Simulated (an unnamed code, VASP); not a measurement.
# Sc2AsP (alpha-NaFeO2 type (invented)) in two plane-wave programs

Aim: how closely do two programs agree when they are given the same cell, functional and k mesh? The cell is generated by rule, not measured, and may not be a known phase. The cell is taken from a series of runs on this material, whose earlier steps may have relaxed, scaled, displaced or heated it; both programs get it as it stands.

Calculated with the unnamed code; plane waves, with VASP 6.6.1 beside it; PBE.

### 1. Set-up

Symmetry: R-3m, No. 166, trigonal system. The conventional cell has a = 3.811 Å, b = 3.811 Å, c = 18.672 Å, α = 90.00°, β = 90.00°, γ = 120.00°. Nearest to P lie 6 Sc at 2.69 to 2.70 Å. Nearest to As lie 6 Sc at 2.69 to 2.70 Å. Nearest to Sc lie 3 P at 2.69 to 2.70 Å and 3 As at 2.69 to 2.70 Å. Farther neighbours are not listed.

Structure file:

```cif
data_structure
_symmetry_space_group_name_H-M 'P 1'
_symmetry_Int_Tables_number 1
_cell_length_a 6.6014
_cell_length_b 6.6014
_cell_length_c 6.6014
_cell_angle_alpha 33.557
_cell_angle_beta 33.557
_cell_angle_gamma 33.557
_cell_volume 78.30
loop_
_atom_site_label
_atom_site_type_symbol
_atom_site_fract_x
_atom_site_fract_y
_atom_site_fract_z
_atom_site_occupancy
P1 P 0.00000 0.00000 0.00000 1
As2 As 0.50000 0.50000 0.50000 1
Sc3 Sc 0.25000 0.25000 0.25000 1
Sc4 Sc 0.75000 0.75000 0.75000 1
```

### 2. The unnamed code: relaxation of cell and atoms, PBE

The unnamed code runs on its default PAW (the set named soft_2) files.

The relaxed volume is the usual yardstick between codes: in a stiff, nearly cubic crystal its relative difference is about their pressure difference at one cell divided by the bulk modulus.

The input, input.yaml:

```yaml
crystal:
  lattice:
    - [1.905653, 1.100229, 6.223836]
    - [-1.905653, 1.100229, 6.223836]
    - [0.0, -2.200458, 6.223836]
  atoms:
    - { symbol: P, position: [1.0, 0.0, 0.0] }
    - { symbol: As, position: [0.5, 0.5, 0.5] }
    - { symbol: Sc, position: [0.25, 0.25, 0.25] }
    - { symbol: Sc, position: [0.75, 0.75, 0.75] }
kpoints:
  mp_grid: { grid: [6, 6, 6] }
hamiltonian:
  xc: pbe
scf:
  occupations: { method: gaussian, width: 0.1 }
output:
  forces: true
  stress: true
  eigenvalues: true
relax:
  adjacent_minimum: "off"
  f_tol: 0.05
  max_steps: 80
  cell: { stress_tol: 0.5 }
```

On the command line:

```sh
dft run input.yaml --threads 2 --pin off --max-ram 5120MiB --backend cpu --events-out ev --progress --plain --runs-dir out
```

Numbers of over 12 decimals in the logs are rounded to 6 here.

What it wrote:

```text
The last accepted step is kept in <dir> (removed where the run ends without a failure and the disk answers)
basis.fft_grid_basis auto: the FFT boxes are laid along the combinations [[1, 0, -1], [0, 1, -1], [0, 0, 1]] of the cell's own vectors, 3.811, 3.811 and 6.601 Å long. The dense box has 27×27×45 points. Along the cell's own vectors, as sized, it would have 45×45×45, 2.78 times as many. Of the 12 symmetry operations that the crystal satisfies within crystal.symmetry.tolerance (time reversal apart; of a slab, those that [...]
Engine: dft, x86_64-unknown-linux-gnu
Pseudopotentials: kind: paw
Pseudopotential: P, paw, valence charge 5, recommended cutoff 420 eV (normal), P.paw
Pseudopotential: As, paw, valence charge 15, recommended cutoff 420 eV (normal), As.paw
Pseudopotential: Sc, paw, valence charge 11, recommended cutoff 420 eV (normal), Sc.paw
Functional definition: PBE
  parameter kappa = 0.804
  parameter beta = 0.066725
  exchange = pbe_x(kappa = kappa, mu = beta*pi^2/3)
  correlation = pbe_c(beta = beta)
Crystal: 4 atoms, lattice volume = 78.295 Å³
Basis set: ecut = 420 eV, 1527 PW (Γ), FFT grids on a1−a3, a2−a3, a3, exchange–correlation on 54×54×90 points (8 copies of the dense FFT grid, shifted against one another)
Bands: 26, of which v1, the nominal top of the filled ones, is band 21 counted from 1 (20 counted from 0)
Symmetry: 12 space group operations
Space group: R-3m (ITA 166), of the structure as read, at distance tolerance 4.3e-5 Å
k-points: 32 of 216
Non-local potential: P, projectors of the file, l = 0: 2, l = 1: 2, l = 2: 2
Non-local potential: As, projectors of the file, l = 0: 2, l = 1: 2, l = 2: 3, l = 3: 1
Non-local potential: Sc, projectors of the file, l = 0: 3, l = 1: 2, l = 2: 3, l = 3: 1
PAW form: soft (Blöchl's): semilocal exchange-correlation on the pseudo side does not see the compensation charge
PAW one-centre angular grid: P, 110 points (default); XC on 64 Gauss nodes
PAW one-centre angular grid: As, 590 points (default); XC on 64 Gauss nodes
PAW one-centre angular grid: Sc, 590 points (default); XC on 64 Gauss nodes
Initial density: superposition of atomic densities (neutral atoms: chi_scale 0, normalization atom), corrected by the library's trained network
Initial wavefunctions: pseudopotential atomic-orbital guess
Functional: x = pbe(κ = 0.804, μ = 0.219515), c = pbe(β = 0.066725)
SCF iter   1: F=—  HF=-9889.183598 eV  |F-HF|=—  |Δ(HF+E_count)|=         —  Δρ=8.49e-4  dr2=5.08e-4  ethr=1.77e-3  ⟨swp⟩=6.0  Hψ=3455  notcnv=0
preconditioner: auto → Resta (q_TF=auto, 2.459 Å⁻¹)  ε∞=7.9  [insulator: Δε(μ)=0.163 eV  Ē_g=6.395 eV  σ=0.100 eV  W_gap=0.74  n_scr=22 (ndim 8)  ℏωp=16.8 eV  f_vac=0.000  D(μ)=0.37/eV (n_scr^D=0)  ε∞_Penn≈7.9]
SCF iter   2: F=—  HF=-9889.183075 eV  |F-HF|=—  |Δ(HF+E_count)|=   5.23e-4  Δρ=4.66e-4  dr2=1.30e-4  ethr=1.21e-6  ⟨swp⟩=2.7  Hψ=1545  notcnv=0  defer=2
SCF iter   3: F=—  HF=-9889.183131 eV  |F-HF|=—  |Δ(HF+E_count)|=   5.65e-5  Δρ=1.12e-4  dr2=1.13e-5  ethr=3.10e-7  ⟨swp⟩=2.0  Hψ=1399  notcnv=0  defer=2
SCF iter   4: F=—  HF=-9889.183125 eV  |F-HF|=—  |Δ(HF+E_count)|=   6.69e-6  Δρ=3.10e-5  dr2=8.19e-7  ethr=2.68e-8  ⟨swp⟩=2.0  Hψ=1413  notcnv=0  defer=2
SCF iter   5: F=—  HF=-9889.183124 eV  |F-HF|=—  |Δ(HF+E_count)|=   3.38e-8  Δρ=1.62e-5  dr2=1.74e-7  ethr=1.95e-9  ⟨swp⟩=2.0  Hψ=1415  notcnv=0  defer=2
SCF iter   6: F=-9889.183125 eV  HF=-9889.183125 eV  |F-HF|=1.01e-9  |Δ(HF+E_count)|=   8.79e-8  Δρ=3.98e-6  dr2=1.37e-8  ethr=2.38e-10  ⟨swp⟩=7.8  Hψ=3345  notcnv=0
SCF 1 converged in 6 iterations: F = -9889.183125 eV  dr2 = 1.37e-8
  greatest PAW one-centre occupation: 0.999 electrons in one spin orbital (limit 2), on the As atom at site 1 (counted from 0), in its partial waves of l = 2
relax step   1: F+E_penalty+E_count = -9889.18312458 eV  Δ(F+E_penalty+E_count) = +0.000e0 eV  max|allowed force component| = 7.237e-1 eV/Å  Δτ_max = 0.0000 Å  P = +0.499 GPa  Ω = 78.295 Å³  (6 SCF iters, dr2 threshold 1.00e-7 eV, accepted)
[...]
relax step   2: F+E_penalty+E_count = -9889.13865324 eV  Δ(F+E_penalty+E_count) = +4.447e-2 eV  max|allowed force component| = 1.029e0 eV/Å  Δτ_max = 0.1321 Å  P = -0.128 GPa  Ω = 78.981 Å³  energy of the carried Pulay correction = -1.028e-4 eV  (8 SCF iters, dr2 threshold 4.00e-7 eV, rejected (line search))
[...]
relax step   3: F+E_penalty+E_count = -9889.22184638 eV  Δ(F+E_penalty+E_count) = -3.872e-2 eV  max|allowed force component| = 2.302e-2 eV/Å  Δτ_max = 0.0548 Å  P = -0.126 GPa  Ω = 78.723 Å³  energy of the carried Pulay correction = -6.423e-5 eV  (8 SCF iters, accepted)
[...]
relax step   4: F+E_penalty+E_count = -9889.22190625 eV  Δ(F+E_penalty+E_count) = -5.987e-5 eV  max|allowed force component| = 2.299e-2 eV/Å  Δτ_max = 0.0000 Å  P = -0.126 GPa  Ω = 78.723 Å³  stress off target by 1.61e-1 GPa  SCF on the basis re-selected at this cell (its energy is not comparable with the rows above)  (3 SCF iters)
basis re-selected at this cell: Δ(F+E_penalty+E_count) = -5.987e-5 eV, ΔP = +0.000 GPa vs the last step (what re-selecting the basis moved, of the pressure what is left beyond the Pulay correction that the steps carried, after the strain that the cell walked since its last selection, with what the two solves' SCF thresholds leave and, on support functions, any second-order correction that the steps lacked; it is no m [...]
SCF converged after 3 iterations
Free energy (F): -9889.221906 eV
Harris-Foulkes:  -9889.221906 eV  (|F-HF|=1.84e-10)
Internal energy: -9889.219875 eV  (E = F + TS)
E sigma→0 (E₀):  -9889.220891 eV
Entropy (-TS):   -0.002031 eV (-0.508 meV/atom)
Fermi energy:    10.236318 eV
--- Per-component energies (eV) ---
  E_band       = -512.854728
  E_kinetic    = 699.462381
  E_local      = -3588.155432  (includes V_loc(G=0)·N_el)
  E_nonlocal   = -474.083733
  E_hartree    = 1629.823194
  E_xc         = -353.159466
  E_vxc        = -403.415839  (∫ρ·V_xc dr)
  E_paw        = -4314.678282  (= ΣΔE_a)
  E_vpaw       = -6.308367  (= ΣTr[D̂ρ^β])
  E_aug_tail   = 0.000030  (compensation charges beyond the density's cutoff)
  E_ewald      = -3488.428567
  E_smearing   = -0.002031  (= −TS)
  E_closure    = -0.000000  (closes the sum)
  Σ components = -9889.221906   (vs F -9889.221906, Δ=0.00e0)
--- Forces (eV/Å), atoms counted from 1 ---
  atom   1  P      0.00000000    -0.00000000    -0.00000000
  atom   2  As    -0.00000000     0.00000000     0.00000000
  atom   3  Sc    -0.00000000     0.00000000    -0.02299495
  atom   4  Sc     0.00000000    -0.00000000     0.02299495
  max |Σ_I F_I| component: 1.16e-18 eV/Å
--- Stress (GPa, compression-positive) ---
       -0.161095       0.000000      -0.000000
        0.000000      -0.161095      -0.000000
       -0.000000      -0.000000      -0.056083
  P = ⅓ Tr σ = -0.1261 GPa (-1.261 kbar)
--- Band table (eV; the first three rows and the last of 32) ---
  k-point 0: bands = [... 17 lower, 8.3541, 11.2130, 11.2370, 11.2370, 11.3844, 11.3844, 11.4319, 11.8017, ... 1 higher]
  k-point 1: bands = [... 17 lower, 8.4242, 9.1182, 9.9421, 10.1092, 11.3649, 11.9051, 12.3874, 12.8046, ... 1 higher]
  k-point 2: bands = [... 17 lower, 7.3101, 8.5432, 8.7795, 9.3045, 11.3450, 12.2476, 12.5601, 12.9875, ... 1 higher]
  k-point 31: bands = [... 17 lower, 8.9421, 8.9421, 9.4350, 9.4350, 11.9577, 11.9577, 12.2645, 12.2788, ... 1 higher]
--- Relaxed structure (3 steps of the walk, 2 accepted, 1 SCFs on fresh bases) ---
  F+E_penalty+E_count = -9889.22190625 eV   max|allowed force component| = 2.299e-2 eV/Å   (the final SCF, on the basis selected at the relaxed cell)
  cell:  # Å, volume = 78.7227 Å³
    - [1.911364, 1.103527, 6.220459]
    - [-1.911364, 1.103527, 6.220459]
    - [0, -2.207053, 6.220459]
  atoms:
    - { symbol: P, position: [1.0, 5.551115123125783e-17, 0.0] }
    - { symbol: As, position: [0.500000, 0.500000, 0.5] }
    - { symbol: Sc, position: [0.252934, 0.252934, 0.252934] }
    - { symbol: Sc, position: [0.747066, 0.747066, 0.747066] }
```

The job ended after 12 s (2 threads of AMD EPYC 7R43 (Zen 3), shared host; peak memory 0.47 GiB).

### 3. VASP: relaxation of cell and atoms, PBE

The same cell, functional, mesh and smearing now go to VASP, with its own data sets.

Lines of VASP's logs that name or quote its potential files are left out.

The input, INCAR:

```
SYSTEM = Sc2AsP
PREC = Accurate
ENCUT = 500
EDIFF = 1E-07
NELM = 120
ISMEAR = 0
SIGMA = 0.1
LREAL = .FALSE.
ALGO = Normal
GGA = PE
NBANDS = 22
LASPH = .TRUE.
LORBIT = 11
LWAVE = .FALSE.
LCHARG = .FALSE.
ISIF = 3
IBRION = 2
NSW = 80
EDIFFG = -0.005
GGA_COMPAT = .FALSE.
NELMIN = 4
KPAR = 2
```

The input, POSCAR:

```
Sc2AsP
1.0
    1.9056530000      1.1002290000      6.2238360000
   -1.9056530000      1.1002290000      6.2238360000
    0.0000000000     -2.2004580000      6.2238360000
P As Sc
1 1 2
Direct
    0.0000000000      0.0000000000      0.0000000000
    0.5000000000      0.5000000000      0.5000000000
    0.2500000000      0.2500000000      0.2500000000
    0.7500000000      0.7500000000      0.7500000000
```

The input, KPOINTS:

```
Automatic mesh
0
Gamma
6 6 6
0 0 0
```

The projector-augmented-wave data sets are P, As and Sc_sv (PBE family, release 64).

On the command line:

```sh
mpirun -np 2 vasp_std
```

What it wrote:

```text
[banner, memory and clock lines left out]
running    2 mpi-ranks, on    1 nodes
 distrk:  each k-point on    1 cores,    2 groups
 distr:  one band on    1 cores,    1 groups

 POSCAR found type information on POSCAR P AsSc
 POSCAR found :  3 types and       4 ions
 LDA part: xc-table for (Slater+PW92), standard interpolation
 POSCAR, INCAR and KPOINTS ok, starting setup
 FFT: planning ... GRIDC
 FFT: planning ... GRID_SOFT
 FFT: planning ... GRID
 WAVECAR not read
 entering main loop
       N       E                     dE             d eps       ncg     rms          rms(c)
DAV:   1     0.432794132604E+03    0.43279E+03   -0.14276E+04  1416   0.140E+03
DAV:   2     0.850580712717E+01   -0.42429E+03   -0.41445E+03  1920   0.562E+02
DAV:   3    -0.309060917310E+02   -0.39412E+02   -0.37549E+02  2370   0.177E+02
DAV:   4    -0.322425572299E+02   -0.13365E+01   -0.13303E+01  2272   0.274E+01
DAV:   5    -0.322592167769E+02   -0.16660E-01   -0.16647E-01  2208   0.406E+00    0.122E+01
DAV:   6    -0.283033781156E+02    0.39558E+01   -0.13701E+01  2172   0.336E+01    0.443E+00
DAV:   7    -0.282654514312E+02    0.37927E-01   -0.61605E-01  2408   0.611E+00    0.245E+00
DAV:   8    -0.282582605221E+02    0.71909E-02   -0.13284E-01  2018   0.348E+00    0.715E-01
DAV:   9    -0.282507815516E+02    0.74790E-02   -0.42167E-02  2168   0.204E+00    0.307E-01
DAV:  10    -0.282517858048E+02   -0.10043E-02   -0.51983E-03  2140   0.774E-01    0.229E-01
DAV:  11    -0.282511363738E+02    0.64943E-03   -0.36581E-03  2154   0.578E-01    0.277E-02
DAV:  12    -0.282511367388E+02   -0.36502E-06   -0.10880E-04  2312   0.876E-02    0.227E-02
DAV:  13    -0.282511360305E+02    0.70831E-06   -0.62844E-06  2370   0.279E-02    0.109E-02
DAV:  14    -0.282511368730E+02   -0.84257E-06   -0.21106E-06  2202   0.165E-02    0.245E-03
DAV:  15    -0.282511366226E+02    0.25046E-06   -0.29806E-07  1802   0.586E-03    0.109E-03
DAV:  16    -0.282511366535E+02   -0.30955E-07   -0.41447E-08  1256   0.372E-03
   1 F= -.28251137E+02 E0= -.28250223E+02  d E =-.282511E+02
[...]
2 F= -.28286603E+02 E0= -.28285658E+02  d E =-.354663E-01
[...]
3 F= -.28288844E+02 E0= -.28287862E+02  d E =-.377077E-01
[...]
4 F= -.28291117E+02 E0= -.28290073E+02  d E =-.227249E-02
[...]
5 F= -.28291959E+02 E0= -.28290947E+02  d E =-.311425E-02
[...]
6 F= -.28291957E+02 E0= -.28290946E+02  d E =-.311308E-02
 curvature:  -0.40 expect dE=-0.863E-05 dE for cont linesearch -0.113E-05
 ZBRENT: accuracy reached
 trial: gam=-0.01786 g(F)=  0.333E-06 g(S)=  0.211E-04 ort = 0.169E-03 (trialstep = 0.990E+00)
 search vector abs. value=  0.186E-04
 bond charge predicted
       N       E                     dE             d eps       ncg     rms          rms(c)
DAV:   1    -0.282919753314E+02   -0.17887E-04   -0.19439E-03  1534   0.759E-01    0.285E-02
DAV:   2    -0.282919770849E+02   -0.17535E-05   -0.13022E-04  2256   0.126E-01    0.188E-02
DAV:   3    -0.282919708440E+02    0.62409E-05   -0.66444E-06  2578   0.473E-02    0.237E-03
DAV:   4    -0.282919708585E+02   -0.14444E-07   -0.76305E-07  2112   0.922E-03
   7 F= -.28291971E+02 E0= -.28290937E+02  d E =-.133975E-04
 trial-energy change:   -0.000013  1 .order   -0.000013   -0.000018   -0.000008
 step:   1.5003(harm=  1.7080)  dis= 0.00012  next Energy=   -28.291973 (dE=-0.154E-04)
 reached required accuracy - stopping structural energy minimisation
```

OUTCAR, selected parts (step 3):

```text
ion  position               nearest neighbor table
   1  0.000  0.000  0.000-   4 2.69   3 2.69   4 2.70   4 2.70   3 2.70   3 2.70
   2  0.500  0.500  0.500-   3 2.69   4 2.69   3 2.70   3 2.70   4 2.70   4 2.70
   3  0.250  0.250  0.250-   1 2.69   2 2.69   1 2.70   1 2.70   2 2.70   2 2.70
   4  0.750  0.750  0.750-   2 2.69   1 2.69   2 2.70   2 2.70   1 2.70   1 2.70

  LATTYP: Found a trigonal (rhomboedric) cell.
 ALAT       =     6.6013749904
 COS(alpha) =     0.8333333008

 Subroutine GETGRP returns: Found 12 space group operations
 (whereof 12 operations were pure point group operations)

The static configuration has the point symmetry D_3d.

 Found     32 irreducible k-points:

   k-points           NKPTS =     32   k-points in BZ     NKDIM =     32   number of bands    NBANDS=     22

   dimension x,y,z NGX =    48 NGY =   48 NGZ =   48
   dimension x,y,z NGXF=    96 NGYF=   96 NGZF=   96

   ENCUT  =  500.0 eV  36.75 Ry    6.06 a.u.  12.04 12.04 12.04*2*pi/ulx,y,z

   NELECT =      32.0000    total number of electrons

 k-points in reciprocal lattice and weights: Automatic mesh
   0.00000000  0.00000000  0.00000000       0.005
   0.16666667  0.00000000  0.00000000       0.028
   0.33333333  0.00000000  0.00000000       0.028
   0.50000000  0.00000000  0.00000000       0.014
   0.16666667  0.16666667  0.00000000       0.028
   0.33333333  0.16666667 -0.00000000       0.056
   0.50000000  0.16666667  0.00000000       0.056
  -0.33333333  0.16666667 -0.00000000       0.056
  -0.16666667  0.16666667  0.00000000       0.028
[...]
-0.33333333  0.50000000  0.33333333       0.028
   0.50000000  0.50000000  0.50000000       0.005

 average (electrostatic) potential at core
       1 -82.4804       2 -48.4551       3 -45.8745       4 -45.8745

 E-fermi :   5.0382

 k-point     1 :       0.0000    0.0000    0.0000
  band No.  band energies     occupation
    ...
      9      -6.2409      2.00000
     10      -4.3898      2.00000
     11       0.3457      2.00000
     12       3.1599      2.00000
     13       3.1599      2.00000
     14       6.0222      0.00000
     15       6.0500      0.00000
     16       6.0500      0.00000
     17       6.1848      0.00000
     18       6.1848      0.00000
    ...

 k-point     2 :       0.1667    0.0000    0.0000
  band No.  band energies     occupation
    ...
     12       2.7783      2.00000
     13       3.2304      2.00000
     14       3.9223      2.00000
     15       4.7457      1.99996
     16       4.9149      1.91891
     17       6.1634      0.00000
     18       6.7038      0.00000
     19       7.1899      0.00000
     20       7.6020      0.00000
     21       7.6195      0.00000
    ...

 k-point     3 :       0.3333    0.0000    0.0000
  band No.  band energies     occupation
    ...
     12       1.9793      2.00000
     13       2.1099      2.00000
     14       3.3507      2.00000
     15       3.5816      2.00000
     16       4.1079      2.00000
     17       6.1459      0.00000
     18       7.0436      0.00000
     19       7.3589      0.00000
     20       7.7861      0.00000
     21       7.9412      0.00000
    ...

  Total       -0.0135657     -0.0135657      0.0076448      0.0000000     -0.0000000      0.0000000
  in kB       -0.2757908     -0.2757907      0.1554191      0.0000000     -0.0000000      0.0000000
  external PRESSURE =      -0.1320541 kB  Pullay stress =       0.0000000 kB

  energy-cutoff  :      500.00
  volume of cell :       78.81
      direct lattice vectors                 reciprocal lattice vectors
     1.911698132  1.103719156  6.225074345     0.261547569  0.151004597  0.053546884
    -1.911698132  1.103719156  6.225074345    -0.261547569  0.151004597  0.053546884
     0.000000000 -2.207438312  6.225074345     0.000000000 -0.302009195  0.053546884

 POSITION                                       TOTAL-FORCE (eV/Angst)
 -----------------------------------------------------------------------------------
      0.00000     -0.00000      0.00000        -0.000000     -0.000000     -0.000000
      0.00000      0.00000      9.33761         0.000000     -0.000000     -0.000000
      0.00000      0.00000      4.72245         0.000000      0.000000      0.003316
      0.00000      0.00000     13.95277        -0.000000     -0.000000     -0.003316
 -----------------------------------------------------------------------------------
    total drift:                                0.000000      0.000000     -0.000000

  FREE ENERGIE OF THE ION-ELECTRON SYSTEM (eV)
  ---------------------------------------------------
  free  energy   TOTEN  =       -28.2919708585 eV

  energy  without entropy=      -28.2899028437  energy(sigma->0) =      -28.29093685

 reached required accuracy - stopping structural energy minimisation

 total charge
# of ion       s       p       d       tot
------------------------------------------
    1        1.028   1.555   0.000   2.583
    2        1.210   1.667   0.017   2.894
    3        2.176   6.150   1.064   9.390
    4        2.176   6.150   1.064   9.390
--------------------------------------------------
tot          6.590  15.521   2.146  24.257

[... 3 further parts left out ...]
```

### 4. Side by side

Known differences besides the potentials themselves: the data sets hold 42 valence electrons in the unnamed code (on its default PAW (the set named soft_2) files) and 32 in VASP; the cutoff is 420 eV in the unnamed code and 500 eV in VASP; the unnamed code adds a Pulay correction to the stress that steers its cell, VASP none. Total energies have different zeros and are not compared.

Compared:

| quantity | unnamed code | VASP | difference |
| --- | --- | --- | --- |
| volume (Å³) | 78.72 | 78.81 | -0.11 % |
| edge a after relaxation, in the typed setting (Å) | 6.600 | 6.605 | -0.07 % |

### 5. Outcome

```json
{"difference in volume (relaxation of cell and atoms, PBE)": "-0.11 %"}
```

In words: The difference in volume is -0.11 % (relaxation of cell and atoms, PBE), within the 1.2 % picked in this series as the mark of a large difference, as far as the stopping tolerances let one tell. The data sets hold unlike numbers of valence electrons (42 in the unnamed code and 32 in VASP), so part of the differences may come from the potentials. How closely two codes agree says nothing of how well the functional describes the real material.

[Lines on the potential files, build, host, timing and source positions are cut from VASP's logs without a mark.]

[Logs are printed without paths, hosts, clocks, repeated set-up lines and the standing remarks that a program may print on its own settings, such as how far it seeks lower states.]

[Hosts, paths, dates, database ids (printed as entryN), source tags and the programs' standing remarks are cut or masked in the printed files.]

[VASP runs that did not converge can be left out without a line of their own.]
